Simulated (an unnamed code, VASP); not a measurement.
# Al (Al(100) film of 5 layers) in two plane-wave programs

One calculation is typed for both programs; each brings its own data sets. How far apart do they land? Of the first pair: The structure shown is the start of the unnamed-code relaxation below; VASP solves that cell, so the two are compared at the walk's first step.

Method: plane waves, with VASP 6.6.1 beside it; PBE, in the unnamed code.

## (1) The starting structure

The cell holds 5 atoms: 5 Al. Cell: a = 2.864 Å, b = 2.864 Å, c = 40.000 Å, α = 90.0°, β = 90.0°, γ = 90.0°. It derives from Al. Vacuum lies along c. The height across the vacuum is the one that the program set for its solve, not the one typed.

## (2) the unnamed code: relaxation, PBE

The unnamed code runs on its default PAW (the set named soft_2) files.

The two programs are compared at the cell with which this relaxation starts, whose forces are those of its first step.

Contents of input.yaml:

```yaml
crystal:
  lattice:
    - [2.86378, 0.0, 0.0]
    - [0.0, 2.86378, 0.0]
    - [0.0, 0.0, 19.1]
  atoms:
    - { symbol: Al, position: [0.0, 0.0, 0.28795812] }
    - { symbol: Al, position: [0.5, 0.5, 0.39397906] }
    - { symbol: Al, position: [0.0, 0.0, 0.5] }
    - { symbol: Al, position: [0.5, 0.5, 0.60602094] }
    - { symbol: Al, position: [0.0, 0.0, 0.71204188] }
  periodic: [true, true, false]
kpoints:
  mp_grid: { grid: [8, 8, 1] }
hamiltonian:
  xc: pbe
scf:
  occupations: { method: gaussian, width: 0.1 }
output:
  forces: true
  stress: true
  eigenvalues: true
  write_density: true
  write_potential: true
  elf: true
  volumetric_format: npy
relax:
  adjacent_minimum: "off"
  f_tol: 0.005
  max_steps: 80
  cell: { stress_2d_tol: 0.02 }
```

The run is started by

```console
dft run input.yaml --threads 4 --pin off --max-ram 16384MiB --backend cpu --events-out ev --progress --plain --runs-dir out
```

Numbers of over 12 decimals in the logs are rounded to 6 here.

What it wrote:

```text
Warning: crystal.periodic: the lattice vector that does not repeat stood 0.000° off the slab's normal, 19.100 Å along it as the deck builds it. The run solves the slab on a vector along the normal, 40.000 Å long, with every atom where it was (on the deck's vector they left 11.00 Å outside them, and the widest stretch free of ions among them is 2.02 Å). A fractional position that the run reports is one of the run's ce [...]
crystal.periodic: the lattice vector that does not repeat stood 0.000° off the slab's normal, 19.100 Å along it as the deck builds it. The run solves the slab on a vector along the normal, 40.000 Å long, with every atom where it was (on the deck's vector they left 11.00 Å outside them, and the widest stretch free of ions among them is 2.02 Å). A fractional position that the run reports is one of the run's cell, which [...]
Engine: dft, aarch64-unknown-linux-gnu
Pseudopotentials: kind: paw
Pseudopotential: Al, paw, valence charge 3, recommended cutoff 420 eV (normal), Al.paw
Functional definition: PBE
  parameter kappa = 0.804
  parameter beta = 0.066725
  exchange = pbe_x(kappa = kappa, mu = beta*pi^2/3)
  correlation = pbe_c(beta = beta)
Crystal: 5 atoms, lattice volume = 328.049 Å³
Basis set: ecut = 420 eV, 6401 PW (Γ), exchange–correlation on 40×40×540 points (8 copies of the dense FFT grid, shifted against one another)
Bands: 13, of which v1, the nominal top of the filled ones, is band 8 counted from 1 (7 counted from 0)
Symmetry: 16 space group operations
Space group: P4/mmm (ITA 123), of the structure as read, at distance tolerance 6.9e-5 Å
k-points: 15 of 64
Non-local potential: Al, projectors of the file, l = 0: 2, l = 1: 2, l = 2: 1
PAW form: soft (Blöchl's): semilocal exchange-correlation on the pseudo side does not see the compensation charge
PAW one-centre angular grid: Al, 110 points (default); XC on 64 Gauss nodes
Initial density: superposition of atomic densities (neutral atoms: chi_scale 0, normalization atom), corrected by the library's trained network
Initial wavefunctions: pseudopotential atomic-orbital guess
Functional: x = pbe(κ = 0.804, μ = 0.219515), c = pbe(β = 0.066725)
SCF iter   1: F=—  HF=-2686.528017 eV  |F-HF|=—  |Δ(HF+E_count)|=         —  Δρ=8.70e-4  dr2=6.38e-3  ethr=1.77e-3  ⟨swp⟩=11.0  Hψ=1988  notcnv=0
preconditioner: auto → LDOS  [metal: Δε(μ)=0.035 eV  Ē_g=6.555 eV  σ=0.100 eV  W_gap=0.20  n_scr=20 (ndim 8)  ℏωp=7.9 eV  f_vac=0.665  D(μ)=4.09/eV (n_scr^D=18)  β→1.0]
SCF iter   2: F=—  HF=-2686.527240 eV  |F-HF|=—  |Δ(HF+E_count)|=   7.76e-4  Δρ=4.06e-4  dr2=1.19e-3  ethr=4.25e-5  ⟨swp⟩=3.3  Hψ=537  notcnv=0  defer=6
SCF iter   3: F=—  HF=-2686.527303 eV  |F-HF|=—  |Δ(HF+E_count)|=   6.21e-5  Δρ=1.06e-4  dr2=1.79e-4  ethr=7.93e-6  ⟨swp⟩=2.9  Hψ=318  notcnv=0  defer=6
[...]
SCF iter   5: F=-2686.568498 eV  HF=-2686.568498 eV  |F-HF|=1.36e-12  |Δ(HF+E_count)|=  6.53e-10  Δρ=1.23e-8  dr2=7.78e-13  ethr=1.00e-12  ⟨swp⟩=16.1  Hψ=1491  notcnv=0
SCF 6 converged in 5 iterations: F = -2686.568498 eV  dr2 = 7.78e-13
relax step   6: F+E_penalty+E_count = -2686.56849768 eV  Δ(F+E_penalty+E_count) = +1.081e-3 eV  max|allowed force component| = 2.487e-3 eV/Å  Δτ_max = 0.0000 Å  P = -0.031 N/m  Ω = 315.545 Å³  fix = [c, alpha, beta]  reactions: c +0.000 N/m  stress off target by 3.11e-2 N/m on what of the cell is left free  SCF on the basis re-selected at this cell (its energy is not comparable with the rows above)  (5 SCF iters)
[...]
relax step   7: F+E_penalty+E_count = -2686.56851637 eV  Δ(F+E_penalty+E_count) = -1.869e-5 eV  max|allowed force component| = 1.235e-4 eV/Å  Δτ_max = 0.0009 Å  P = -0.000 N/m  Ω = 315.430 Å³  energy of the carried Pulay correction = +1.319e-5 eV  fix = [c, alpha, beta]  reactions: c +0.000 N/m  (8 SCF iters, accepted)
[...]
relax step   8: F+E_penalty+E_count = -2686.56849775 eV  Δ(F+E_penalty+E_count) = +1.862e-5 eV  max|allowed force component| = 1.289e-4 eV/Å  Δτ_max = 0.0000 Å  P = -0.001 N/m  Ω = 315.430 Å³  fix = [c, alpha, beta]  reactions: c +0.000 N/m  stress off target by 6.26e-4 N/m on what of the cell is left free  SCF on the basis re-selected at this cell (its energy is not comparable with the rows above)  (7 SCF iters)
basis re-selected at this cell: Δ(F+E_penalty+E_count) = +1.862e-5 eV, ΔP = -0.000 N/m vs the last step (what re-selecting the basis moved, of the pressure what is left beyond the Pulay correction that the steps carried, after the strain that the cell walked since its last selection, with what the two solves' SCF thresholds leave and, on support functions, any second-order correction that the steps lacked; it is no m [...]
SCF converged after 7 iterations
Free energy (F): -2686.568498 eV
Harris-Foulkes:  -2686.568498 eV  (|F-HF|=1.82e-12)
Internal energy: -2686.555702 eV  (E = F + TS)
E sigma→0 (E₀):  -2686.562100 eV
Entropy (-TS):   -0.012796 eV (-2.559 meV/atom)
Fermi energy:    -4.111393 eV
--- Per-component energies (eV) ---
  E_band       = -126.317377
  E_kinetic    = 110.511274
  E_local      = -16947.528599  (includes V_loc(G=0)·N_el)
  E_nonlocal   = 52.551285
  E_hartree    = 8409.186749
  E_xc         = -196.528277
  E_vxc        = -141.864591  (∫ρ·V_xc dr)
  E_paw        = -2336.722471  (= ΣΔE_a)
  E_vpaw       = -18.360221  (= ΣTr[D̂ρ^β])
  E_aug_tail   = -0.000011  (compensation charges beyond the density's cutoff)
  E_ewald      = 8221.974349
  E_smearing   = -0.012796  (= −TS)
  E_closure    = 0.000000  (closes the sum)
  Σ components = -2686.568498   (vs F -2686.568498, Δ=0.00e0)
--- Forces (eV/Å), atoms counted from 1 ---
  atom   1  Al     0.00000000     0.00000000    -0.00012891
  atom   2  Al     0.00000000     0.00000000     0.00010298
  atom   3  Al    -0.00000000     0.00000000     0.00000000
  atom   4  Al     0.00000000     0.00000000    -0.00010298
  atom   5  Al     0.00000000     0.00000000     0.00012891
  max |Σ_I F_I| component: 9.86e-32 eV/Å
--- 2D stress c σ (N/m, compression-positive) ---
       -0.000626       0.000000       0.000000
        0.000000      -0.000626       0.000000
        0.000000       0.000000       0.000000
  P = ½ c Tr σ = -0.0006 N/m
--- Band table (eV; the first three rows and the last of 15) ---
  k-point 0: bands = [... 4 lower, -8.4700, -6.5979, -3.5386, -1.4011 (-1.4011°), -0.3142 (-0.3265°), 0.2447, 0.7668, 1.2875, ... 1 higher]
  k-point 1: bands = [... 4 lower, -8.1859, -6.3263, -3.2806, -1.5714 (-1.5714°), -1.1699 (-1.1700°), -0.6863 (-0.6864°), -0.0197 (-0.0317°), 0.5440, ... 1 higher]
  k-point 2: bands = [... 4 lower, -7.3425, -5.5161, -5.0414, -4.1517, -2.8046, -2.3488, -0.9989, -0.2223, ... 1 higher]
  k-point 14: bands = [... 4 lower, -5.3450, -5.2800, -4.6168, -4.5433, -4.5433, -4.1177, -3.1789, -2.8014, ... 1 higher]
  ° read free of the cell's end (the report's vacuum.weakly_bound_levels)
--- Relaxed structure (6 steps of the walk, 6 accepted, 2 SCFs on fresh bases) ---
  F+E_penalty+E_count = -2686.56849775 eV   max|allowed force component| = 1.289e-4 eV/Å   (the final SCF, on the basis selected at the relaxed cell)
  cell:  # Å, volume = 315.4299 Å³
    - [2.808157, 0, 0.0]
    - [0, 2.808157, 0.0]
    - [0.0, 0.0, 39.999999632]
  atoms:
    - { symbol: Al, position: [0, 0, 0.136093] }
    - { symbol: Al, position: [0.5, 0.5, 0.188103] }
    - { symbol: Al, position: [0, 0, 0.238750] }
    - { symbol: Al, position: [0.5, 0.5, 0.289397] }
    - { symbol: Al, position: [0, 0, 0.341407] }
```

Run time: 17 s. Hardware: 4 threads of Arm Neoverse V1, shared host; peak memory 0.49 GiB.

## (3) VASP: single point, PBE, start cell, pair 1

The same cell, functional, mesh and smearing now go to VASP, with its own data sets.

Lines of VASP's logs that name or quote its potential files are left out.

Contents of INCAR:

```
SYSTEM = Al
PREC = Accurate
ENCUT = 400
EDIFF = 1E-06
NELM = 120
ISMEAR = 0
SIGMA = 0.1
LREAL = .FALSE.
ALGO = Normal
GGA = PE
NBANDS = 13
LORBIT = 11
LWAVE = .FALSE.
LCHARG = .FALSE.
ISIF = 2
LDIPOL = .TRUE.
IDIPOL = 3
DIPOL = 0.5 0.5 0.239
LVHAR = .TRUE.
LASPH = .TRUE.
GGA_COMPAT = .FALSE.
NELMDL = -8
KPAR = 2
```

Contents of POSCAR:

```
Al
1.0
    2.8637800000      0.0000000000      0.0000000000
    0.0000000000      2.8637800000      0.0000000000
    0.0000000000      0.0000000000     40.0000000000
Al
5
Direct
    0.0000000000      0.0000000000      0.1375000000
    0.5000000000      0.5000000000      0.1881250000
    0.0000000000      0.0000000000      0.2387500000
    0.5000000000      0.5000000000      0.2893750000
    0.0000000000      0.0000000000      0.3400000000
```

Contents of KPOINTS:

```
Automatic mesh
0
Gamma
8 8 1
0 0 0
```

The projector-augmented-wave data sets are Al (PBE family, release 64).

The run is started by

```console
mpirun -np 2 vasp_std
```

What it wrote:

```text
[banner, memory and clock lines left out]
running    2 mpi-ranks, on    1 nodes
 distrk:  each k-point on    1 cores,    2 groups
 distr:  one band on    1 cores,    1 groups

 POSCAR found type information on POSCAR Al
 POSCAR found :  1 types and       5 ions
 LDA part: xc-table for (Slater+PW92), standard interpolation
 POSCAR, INCAR and KPOINTS ok, starting setup
 FFT: planning ... GRIDC
 FFT: planning ... GRID_SOFT
 FFT: planning ... GRID
 WAVECAR not read
 entering main loop
       N       E                     dE             d eps       ncg     rms          rms(c)
DAV:   1     0.497641477366E+02    0.49764E+02   -0.37857E+03   390   0.608E+02
DAV:   2    -0.160177805579E+02   -0.65782E+02   -0.60719E+02   606   0.120E+02
DAV:   3    -0.183947819199E+02   -0.23770E+01   -0.22681E+01   527   0.243E+01
DAV:   4    -0.184718050001E+02   -0.77023E-01   -0.76852E-01   614   0.565E+00
DAV:   5    -0.184740997178E+02   -0.22947E-02   -0.22945E-02   618   0.922E-01
DAV:   6    -0.184742328984E+02   -0.13318E-03   -0.13318E-03   691   0.183E-01
DAV:   7    -0.184742402571E+02   -0.73587E-05   -0.73585E-05   649   0.329E-02
DAV:   8    -0.184742407968E+02   -0.53971E-06   -0.53949E-06   565   0.777E-03    0.312E+00
DAV:   9    -0.178787004081E+02    0.59554E+00   -0.18348E+00   418   0.704E+00    0.182E+00
DAV:  10    -0.177870574068E+02    0.91643E-01   -0.36221E-01   455   0.405E+00    0.104E+00
DAV:  11    -0.177478203246E+02    0.39237E-01   -0.12184E-01   480   0.186E+00    0.306E-01
DAV:  12    -0.177466192698E+02    0.12011E-02   -0.11596E-02   491   0.625E-01    0.197E-01
DAV:  13    -0.177455938927E+02    0.10254E-02   -0.13694E-03   545   0.218E-01    0.117E-01
DAV:  14    -0.177444148775E+02    0.11790E-02   -0.60563E-04   496   0.115E-01    0.356E-02
[...]
DAV:  18    -0.177447927515E+02   -0.23645E-03   -0.11966E-05   455   0.184E-02    0.497E-03
DAV:  19    -0.177448836969E+02   -0.90945E-04   -0.59477E-06   444   0.935E-03    0.314E-03
DAV:  20    -0.177449346475E+02   -0.50951E-04   -0.55667E-06   420   0.680E-03    0.189E-03
DAV:  21    -0.177449753346E+02   -0.40687E-04   -0.25763E-06   397   0.457E-03    0.421E-04
DAV:  22    -0.177449864117E+02   -0.11077E-04   -0.45333E-07   378   0.214E-03    0.929E-04
DAV:  23    -0.177449910916E+02   -0.46800E-05   -0.11479E-07   339   0.124E-03    0.182E-04
DAV:  24    -0.177449934790E+02   -0.23874E-05   -0.81043E-08   334   0.959E-04    0.176E-04
DAV:  25    -0.177449943785E+02   -0.89946E-06   -0.18518E-08   309   0.505E-04
   1 F= -.17744994E+02 E0= -.17735331E+02  d E =-.193262E-01
```

From OUTCAR (step 3):

```text
ion  position               nearest neighbor table
   1  0.000  0.000  0.138-   2 2.86   2 2.86   2 2.86   2 2.86
   2  0.500  0.500  0.188-   1 2.86   1 2.86   1 2.86   1 2.86   3 2.86   3 2.86   3 2.86   3 2.86

  LATTYP: Found a simple tetragonal cell.
 ALAT       =     2.8637800000
 C/A-ratio  =    13.9675533735

 Subroutine GETGRP returns: Found 16 space group operations
 (whereof  8 operations were pure point group operations)

The static configuration has the point symmetry C_4v.
 The point group associated with its full space group is D_4h.

 Found     15 irreducible k-points:

   k-points           NKPTS =     15   k-points in BZ     NKDIM =     15   number of bands    NBANDS=     13

   dimension x,y,z NGX =    20 NGY =   20 NGZ =  270
   dimension x,y,z NGXF=    40 NGYF=   40 NGZF=  540

   ENCUT  =  400.0 eV  29.40 Ry    5.42 a.u.   4.67  4.67 65.23*2*pi/ulx,y,z

   NELECT =      15.0000    total number of electrons

 k-points in reciprocal lattice and weights: Automatic mesh
   0.00000000  0.00000000  0.00000000       0.016
   0.12500000  0.00000000  0.00000000       0.062
   0.25000000  0.00000000  0.00000000       0.062
   0.37500000  0.00000000  0.00000000       0.062
   0.50000000  0.00000000  0.00000000       0.031
   0.12500000  0.12500000  0.00000000       0.062
   0.25000000  0.12500000  0.00000000       0.125
   0.37500000  0.12500000  0.00000000       0.125
   0.50000000  0.12500000  0.00000000       0.062
[...]
0.50000000  0.37500000  0.00000000       0.062
   0.50000000  0.50000000  0.00000000       0.016

 dipolmoment           0.000000      0.000000     -0.000000 electrons x Angstroem

 average (electrostatic) potential at core
       1 -81.8571       2 -81.8308       3 -81.7353       4 -81.8308       5 -81.8571

 E-fermi :  -1.1006

 k-point     1 :       0.0000    0.0000    0.0000
  band No.  band energies     occupation
    ...
      2     -11.0344      2.00000
      3      -9.5342      2.00000
      4      -7.5749      2.00000
      5      -5.1190      2.00000
      6      -3.2555      2.00000
      7      -0.1598      0.00000
      8       1.9047      0.00000
      9       2.8556      0.00000
     10       3.1743      0.00000
     11       3.2191      0.00000
    ...

 k-point     2 :       0.1250    0.0000    0.0000
  band No.  band energies     occupation
    ...
      2     -10.7547      2.00000
      3      -9.2569      2.00000
      4      -7.3003      2.00000
      5      -4.8461      2.00000
      6      -2.9946      2.00000
      7       0.0819      0.00000
      8       1.2065      0.00000
      9       1.9377      0.00000
     10       2.2528      0.00000
     11       3.1392      0.00000
    ...

 k-point     3 :       0.2500    0.0000    0.0000
  band No.  band energies     occupation
    ...
      4      -6.4801      2.00000
      5      -4.0354      2.00000
      6      -2.2210      2.00000
      7      -2.1581      2.00000
      8      -1.2915      1.99306
      9       0.1138      0.00000
     10       0.9611      0.00000
     11       2.0082      0.00000
     12       3.0317      0.00000
     13       3.9789      0.00000

  Total       -1.8401265     -1.8401265      0.2067478      0.0000000      0.0000000      0.0000000
  in kB       -8.9870874     -8.9870874      1.0097459      0.0000000      0.0000000      0.0000000
  external PRESSURE =      -5.6548096 kB  Pullay stress =       0.0000000 kB

  energy-cutoff  :      400.00
  volume of cell :      328.05
      direct lattice vectors                 reciprocal lattice vectors
     2.863780000  0.000000000  0.000000000     0.349188834  0.000000000  0.000000000
     0.000000000  2.863780000  0.000000000     0.000000000  0.349188834  0.000000000
     0.000000000  0.000000000 40.000000000     0.000000000  0.000000000  0.025000000

 POSITION                                       TOTAL-FORCE (eV/Angst)
 -----------------------------------------------------------------------------------
      0.00000      0.00000      5.50000         0.000000     -0.000000     -0.036998
      1.43189      1.43189      7.52500         0.000000      0.000000      0.019676
      0.00000      0.00000      9.55000         0.000000     -0.000000      0.000000
      1.43189      1.43189     11.57500         0.000000      0.000000     -0.019676
      0.00000      0.00000     13.60000         0.000000      0.000000      0.036998
 -----------------------------------------------------------------------------------
    total drift:                               -0.000000     -0.000000     -0.000001

  FREE ENERGIE OF THE ION-ELECTRON SYSTEM (eV)
  ---------------------------------------------------
  free  energy   TOTEN  =       -17.7449943785 eV

  energy  without entropy=      -17.7256681372  energy(sigma->0) =      -17.73533126

 vacuum level on the upper side and lower side of the slab         3.132         3.132

 total charge
# of ion       s       p       d       tot
------------------------------------------
    1        0.466   0.293   0.000   0.759
    2        0.428   0.338   0.000   0.766
    3        0.434   0.338   0.000   0.772
    4        0.428   0.338   0.000   0.766
    5        0.466   0.293   0.000   0.759
--------------------------------------------------
tot          2.222   1.599   0.000   3.821

[... 3 further parts left out ...]
```

This run has no spin polarisation. Its electron count is odd, so without a moment it is a metal by construction.

## (4) Differences

Known differences besides the potentials themselves: the unnamed code cuts the interaction across the vacuum, VASP repeats the sheet with a dipole correction (LDIPOL); the cutoff is 420 eV in the unnamed code and 400 eV in VASP. Total energies have different zeros and are not compared.

The largest component of a force difference here is 2 meV/Å. Where the cell holds vacuum, a pressure given here is an average over it and none of the material.

## (5) the unnamed code: relaxation, PBE

This run makes the geometry at which the two programs are then compared.

The structure compared here is the end of the unnamed-code relaxation.

This is the run of step 2 again, met here at its other cell.

## (6) VASP: single point, PBE, relaxed cell, pair 2

The same cell, functional, mesh and smearing now go to VASP, with its own data sets.

INCAR is that of step 3.

Contents of POSCAR:

```
Al
1.0
    2.8081572150      0.0000000000      0.0000000000
    0.0000000000      2.8081572150      0.0000000000
    0.0000000000      0.0000000000     39.9999996320
Al
5
Direct
    0.0000000000      0.0000000000      0.1360927270
    0.5000000000      0.5000000000      0.1881026883
    0.0000000000      0.0000000000      0.2387500022
    0.5000000000      0.5000000000      0.2893973161
    0.0000000000      0.0000000000      0.3414072774
```

KPOINTS is that of step 3.

The run is started by

```console
mpirun -np 2 vasp_std
```

What it wrote:

```text
[... set-up lines as in an earlier step ...]
 entering main loop
       N       E                     dE             d eps       ncg     rms          rms(c)
DAV:   1     0.498411064773E+02    0.49841E+02   -0.38433E+03   390   0.611E+02
DAV:   2    -0.157885427259E+02   -0.65630E+02   -0.60036E+02   563   0.119E+02
DAV:   3    -0.184458288431E+02   -0.26573E+01   -0.25664E+01   529   0.257E+01
DAV:   4    -0.185386739936E+02   -0.92845E-01   -0.92658E-01   609   0.635E+00
[...]
DAV:  23    -0.177865988268E+02   -0.66568E-05   -0.26132E-07   358   0.144E-03    0.283E-04
DAV:  24    -0.177866017052E+02   -0.28784E-05   -0.67594E-08   304   0.861E-04    0.190E-04
DAV:  25    -0.177866024076E+02   -0.70234E-06   -0.25116E-08   319   0.469E-04
   1 F= -.17786602E+02 E0= -.17780162E+02  d E =-.128804E-01
```

Parts of OUTCAR (step 6):

```text
  Total       -0.0301139     -0.0301139     -0.0251157      0.0000000      0.0000000      0.0000000
  in kB       -0.1529590     -0.1529590     -0.1275711      0.0000000      0.0000000      0.0000000
  external PRESSURE =      -0.1444964 kB  Pullay stress =       0.0000000 kB

 POSITION                                       TOTAL-FORCE (eV/Angst)
 -----------------------------------------------------------------------------------
      0.00000      0.00000      5.44371        -0.000000     -0.000000      0.000707
      1.40408      1.40408      7.52411         0.000000      0.000000      0.001997
      0.00000      0.00000      9.55000         0.000000     -0.000000      0.000000
      1.40408      1.40408     11.57589         0.000000      0.000000     -0.001997
      0.00000      0.00000     13.65629         0.000000      0.000000     -0.000707
 -----------------------------------------------------------------------------------
    total drift:                               -0.000000     -0.000000     -0.000016

  FREE ENERGIE OF THE ION-ELECTRON SYSTEM (eV)
  ---------------------------------------------------
  free  energy   TOTEN  =       -17.7866024076 eV

  energy  without entropy=      -17.7737219824  energy(sigma->0) =      -17.78016219

[... 1 part as in an earlier step ...]

[... 2 further parts left out ...]
[key lines of the parts left out:]
E-fermi :  -0.8948
```

The run ends at a pressure of -0.01 GPa, with forces up to 0.0020 eV/Å.

[end of part 1 of 2]

[Lines on the potential files, build, host, timing and source positions are cut from VASP's logs without a mark.]

[Logs are printed without paths, hosts, clocks, repeated set-up lines and the standing remarks that a program may print on its own settings, such as how far it seeks lower states.]

[Hosts, paths, dates, database ids (printed as entryN), source tags and the programs' standing remarks are cut or masked in the printed files.]

[VASP runs that did not converge can be left out without a line of their own.]
